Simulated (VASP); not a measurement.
A convergence study with VASP on K₂S (antifluorite): a few settings are varied, all else stays as given below, so the limit is that of these other settings. The cell's lengths are 1 % over those of the tabulated start and one atom is moved, so it is off equilibrium.

```xyz
3
Lattice="0.0000 3.7420 3.7420 3.7420 0.0000 3.7420 3.7420 3.7420 0.0000" Properties=species:S:1:pos:R:3 pbc="T T T"
K      1.8710     1.8710     1.8710
K      5.6131     5.6131     5.6131
S      0.0606     0.0000     0.0000
```

Calculation: PBE GGA, VASP's PBE PAW potentials (set 64) (plane waves; VASP). The last row used: 550 eV cut-off, 4×4×4 Γ-centred mesh, Gaussian smearing of 0.050 eV, potentials K_sv S.

| setting | E (eV/atom) | pressure (GPa) | electronic steps |
|---|---|---|---|
| ALGO = Normal, EDIFF = 1E-2 | -3.1370 | 0.16 | 9 |
| ALGO = Normal, EDIFF = 1E-3 | -3.1389 | 0.00 | 11 |
| ALGO = Normal, EDIFF = 1E-4 | -3.1390 | -0.11 | 13 |
| ALGO = Normal, EDIFF = 1E-5 | -3.1390 | -0.12 | 13 |
| ALGO = Normal, EDIFF = 1E-6 | -3.1390 | -0.10 | 14 |
| ALGO = Normal, EDIFF = 1E-7 | -3.1390 | -0.10 | 15 |
| ALGO = Normal, EDIFF = 1E-8 | -3.1390 | -0.10 | 18 |
| ALGO = Normal, EDIFF = 1E-9 | -3.1390 | -0.10 | 20 |
| ALGO = Fast, EDIFF = 1E-2 | -3.1373 | 0.57 | 10 |
| ALGO = Fast, EDIFF = 1E-3 | -3.1394 | -0.79 | 13 |
| ALGO = Fast, EDIFF = 1E-4 | -3.1394 | -0.77 | 14 |
| ALGO = Fast, EDIFF = 1E-5 | -3.1390 | -0.08 | 21 |
| ALGO = Fast, EDIFF = 1E-6 | -3.1390 | -0.09 | 23 |
| ALGO = Fast, EDIFF = 1E-7 | -3.1390 | -0.10 | 26 |
| ALGO = Fast, EDIFF = 1E-8 | -3.1390 | -0.10 | 28 |
| ALGO = Fast, EDIFF = 1E-9 | -3.1390 | -0.10 | 36 |
| ALGO = All, EDIFF = 1E-2 | -3.1386 | -0.21 | 11 |
| ALGO = All, EDIFF = 1E-3 | -3.1388 | -0.05 | 12 |
| ALGO = All, EDIFF = 1E-4 | -3.1390 | -0.10 | 15 |
| ALGO = All, EDIFF = 1E-5 | -3.1390 | -0.10 | 17 |
| ALGO = All, EDIFF = 1E-6 | -3.1390 | -0.10 | 20 |
| ALGO = All, EDIFF = 1E-7 | -3.1390 | -0.10 | 23 |
| ALGO = All, EDIFF = 1E-8 | -3.1390 | -0.10 | 27 |
| ALGO = All, EDIFF = 1E-9 | -3.1390 | -0.10 | 31 |

Left out are rungs that failed or repeat a setting and relaxations that didn't move; long series are thinned to 24 rows.

The compound is K2S in the antifluorite structure. The cell was not relaxed at this level, it is distorted from the ideal structure.
